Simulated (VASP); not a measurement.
Data:

```yaml
crystal:
  lattice:
    - [0.00000, 3.00000, 3.00000]
    - [3.00000, 0.00000, 3.00000]
    - [3.00000, 3.00000, 0.00000]
  atoms:
    - { symbol: Li, position: [0.25000, 0.25000, 0.25000] }
    - { symbol: Li, position: [0.75000, 0.75000, 0.75000] }
    - { symbol: Se, position: [0.00000, 0.00000, 0.00000] }
```

Computed with PBE GGA, VASP's PBE PAW potentials (set 64) (plane waves; VASP). Settings: 600 eV cut-off, 6×6×6 Γ-centred mesh, Gaussian smearing of 0.050 eV, potentials Li_sv Se.

Each row applies one change to this cell, which was relaxed at other settings and keeps the small stress of the first row; at a fixed cut-off the stress holds a Pulay part, so it need not integrate to ΔE exactly. Stress is in GPa, positive when the cell is compressed; gaps are those on the k-mesh, and 0.00 means metallic.

| change | ΔE (meV/atom) | σxx | σyy | σzz | largest shear component, with its sign (GPa) | largest force (eV/Å) | gap (eV) |
|---|---|---|---|---|---|---|---|
| none | 0.0 | 0.05 | 0.05 | 0.05 | 0.00 | 0.000 | 2.97 |
| biaxial strain of -4.0 % in the yz plane | (withheld) | (withheld) | (withheld) | (withheld) | (withheld) | (withheld) | (withheld) |
| atom 1 (Li) moved by 0.200 Å along z | (withheld) | (withheld) | (withheld) | (withheld) | (withheld) | (withheld) | (withheld) |
| uniaxial strain of +2.0 % along z | 1.1 | -0.28 | -0.28 | -1.26 | 0.00 | 0.000 | 2.94 |
| isotropic strain of -1.0 % | 2.3 | 1.14 | 1.14 | 1.14 | 0.00 | 0.000 | 2.95 |
| uniaxial strain of +2.0 % along y | 1.1 | -0.28 | -1.26 | -0.28 | 0.00 | 0.000 | 2.94 |
| isotropic strain of +1.0 % | 1.1 | -0.91 | -0.91 | -0.91 | 0.00 | 0.000 | 2.99 |
| shear strain γ_xy = +3.0 % with the ions relaxed | 1.4 | 0.07 | 0.07 | 0.07 | -0.84 | 0.000 | 2.91 |
| atom 2 (Li) moved by -0.075 Å along x | 2.2 | 0.10 | 0.09 | 0.09 | -0.26 | 0.172 | 2.92 |

Q: Some entries are withheld; supply them.

A: 
- atom 1 (Li) moved by 0.200 Å along z, ΔE (meV/atom): 15.3
- atom 1 (Li) moved by 0.200 Å along z, σxx: 0.32
- atom 1 (Li) moved by 0.200 Å along z, σyy: 0.32
- atom 1 (Li) moved by 0.200 Å along z, σzz: 0.43
- atom 1 (Li) moved by 0.200 Å along z, largest shear component, with its sign (GPa): -0.71
- atom 1 (Li) moved by 0.200 Å along z, largest force (eV/Å): 0.461
- atom 1 (Li) moved by 0.200 Å along z, gap (eV): 2.83
- biaxial strain of -4.0 % in the yz plane, ΔE (meV/atom): 17.9
- biaxial strain of -4.0 % in the yz plane, σxx: 1.85
- biaxial strain of -4.0 % in the yz plane, σyy: 4.03
- biaxial strain of -4.0 % in the yz plane, σzz: 4.03
- biaxial strain of -4.0 % in the yz plane, largest shear component, with its sign (GPa): 0.00
- biaxial strain of -4.0 % in the yz plane, largest force (eV/Å): 0.000
- biaxial strain of -4.0 % in the yz plane, gap (eV): 2.79

Failed runs are left out, and for metals the shear rows, which the mesh's noise covers.

The compound is Li2Se in the antifluorite structure. The cell was not relaxed at this level.
